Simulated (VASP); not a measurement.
Level of theory: PBEsol GGA, VASP's PBE PAW potentials (set 64) (plane waves; VASP).

VASP input:

INCAR:
```
SYSTEM = SiO2
PREC = Accurate
ENCUT = 400
EDIFF = 1E-6
NELM = 100
ALGO = Normal
LREAL = .FALSE.
LASPH = .TRUE.
ISMEAR = 0
SIGMA = 0.01
GGA = PS
LWAVE = .FALSE.
LCHARG = .FALSE.
ISIF = 2
```

File POSCAR:
```
SiO2
1
    4.2928580000     0.0000000000     0.0000000000
    0.0000000000     4.2928580000     0.0000000000
    0.0000000000     0.0000000000     2.7314680000
Si O
2 4
Direct
  0.5000000000   0.5000000000   0.5000000000
  0.0000000000   0.0000000000   0.0000000000
  0.6931600000   0.6931600000   0.0000000000
  0.3068400000   0.3068400000   0.0000000000
  0.8068400000   0.1931600000   0.5000000000
  0.1931600000   0.8068400000   0.5000000000
```

File KPOINTS:
```
Automatic mesh
0
Gamma
8 8 12
0 0 0
```

POTCAR, in this order: Si O (PBE.64 set). Program: vasp_std.

Output of the run:

### OSZICAR
```
       N       E                     dE             d eps       ncg     rms          rms(c)
DAV:   1     0.133482945334E+03    0.13348E+03   -0.15479E+04  4256   0.123E+03
DAV:   2    -0.468865294090E+02   -0.18037E+03   -0.17307E+03  5620   0.284E+02
DAV:   3    -0.528055626287E+02   -0.59190E+01   -0.58985E+01  5032   0.567E+01
DAV:   4    -0.528512010717E+02   -0.45638E-01   -0.45596E-01  4956   0.564E+00
DAV:   5    -0.528517531307E+02   -0.55206E-03   -0.55198E-03  4936   0.578E-01    0.155E+01
DAV:   6    -0.489300782412E+02    0.39217E+01   -0.15483E+01  4640   0.266E+01    0.722E+00
DAV:   7    -0.488952218444E+02    0.34856E-01   -0.37993E-01  4992   0.441E+00    0.283E+00
DAV:   8    -0.488816937416E+02    0.13528E-01   -0.15475E-02  4744   0.127E+00    0.968E-01
DAV:   9    -0.488815813456E+02    0.11240E-03   -0.49578E-03  4928   0.748E-01    0.270E-01
DAV:  10    -0.488817086701E+02   -0.12732E-03   -0.84162E-04  4900   0.228E-01    0.509E-02
DAV:  11    -0.488816594968E+02    0.49173E-04   -0.20461E-04  4852   0.106E-01    0.116E-02
DAV:  12    -0.488816602694E+02   -0.77254E-06   -0.10817E-05  4832   0.235E-02    0.446E-03
DAV:  13    -0.488816600516E+02    0.21770E-06   -0.15814E-06  2796   0.963E-03
   1 F= -.48881660E+02 E0= -.48881660E+02  d E =-.400886-102
```

**OUTCAR**
```
------------------------ aborting loop because EDIFF is reached ----------------------------------------
  FORCE on cell =-STRESS in cart. coord.  units (eV):
  Direction    XX          YY          ZZ          XY          YZ          ZX
  --------------------------------------------------------------------------------------
  Total       -7.7107756     -7.7107756     -8.3458347      0.0000000      0.0000000      0.0000000
  in kB     -245.4253863   -245.4253863   -265.6386091      0.0000000      0.0000000      0.0000000
  external PRESSURE =    -252.1631272 kB  Pullay stress =       0.0000000 kB
  volume of cell :       50.34
      direct lattice vectors                 reciprocal lattice vectors
     4.292858000  0.000000000  0.000000000     0.232945045  0.000000000  0.000000000
     0.000000000  4.292858000  0.000000000     0.000000000  0.232945045  0.000000000
     0.000000000  0.000000000  2.731468000     0.000000000  0.000000000  0.366103502
 POSITION                                       TOTAL-FORCE (eV/Angst)
 -----------------------------------------------------------------------------------
      2.14643      2.14643      1.36573         0.000000      0.000000      0.000000
      0.00000      0.00000      0.00000         0.000000      0.000000      0.000000
      2.97564      2.97564      0.00000        -0.215093     -0.215093     -0.000000
      1.31722      1.31722      0.00000         0.215093      0.215093      0.000000
      3.46365      0.82921      1.36573         0.215093     -0.215093     -0.000000
      0.82921      3.46365      1.36573        -0.215093      0.215093      0.000000
 -----------------------------------------------------------------------------------
    total drift:                                0.000000      0.000000      0.000000
  FREE ENERGIE OF THE ION-ELECTRON SYSTEM (eV)
  ---------------------------------------------------
  free  energy   TOTEN  =       -48.8816600516 eV

  energy  without entropy=      -48.8816600516  energy(sigma->0) =      -48.88166005
```
(Selected blocks of OUTCAR.)

At this cut-off the stress carries a Pulay error, which pulls relaxed volumes low.

The structure is rutile-type SiO2 (stishovite, a high-pressure phase) from a computed database, with its cell scaled. The cell is stretched and was not relaxed at this level, so the large negative pressure is mostly real tension. The run is one of a series of settings (GGA = PS against the base run), some of them coarse on purpose.
